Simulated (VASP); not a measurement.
A cell of AuAl2 (fluorite) near equilibrium:

```xyz
3
Lattice="0.0000 3.0279 3.0279 3.0279 0.0000 3.0279 3.0279 3.0279 0.0000" Properties=species:S:1:pos:R:3 pbc="T T T"
Al     1.5140     1.5140     1.5140
Al     4.5419     4.5419     4.5419
Au     0.0000     0.0000     0.0000
```

Level of theory: PBE GGA, VASP's PBE PAW potentials (set 64) (plane waves; VASP).

```
run               ΔE (meV/atom)    σxx    σyy    σzz  largest shear component, with its sign (GPa)  largest force (eV/Å)
----------------  -------------  -----  -----  -----  --------------------------------------------  --------------------
as it is                    0.0  -0.07  -0.07  -0.07                                          0.00                 0.000
after one change            3.7   0.15   0.15   0.09                                          1.41                 0.325
```
Stress is in GPa, positive when the cell is compressed.

Q: Which change was made?
(A) uniaxial strain of -1.5 % along z
(B) atom 1 (Al) moved by -0.075 Å along z
(C) isotropic strain of +3.0 %
(D) biaxial strain of +3.0 % in the xy plane

A: B, atom 1 (Al) moved by -0.075 Å along z

The compound is AuAl2 in the fluorite structure. The electron count is odd and the run is not spin-polarised, which forces a metal.
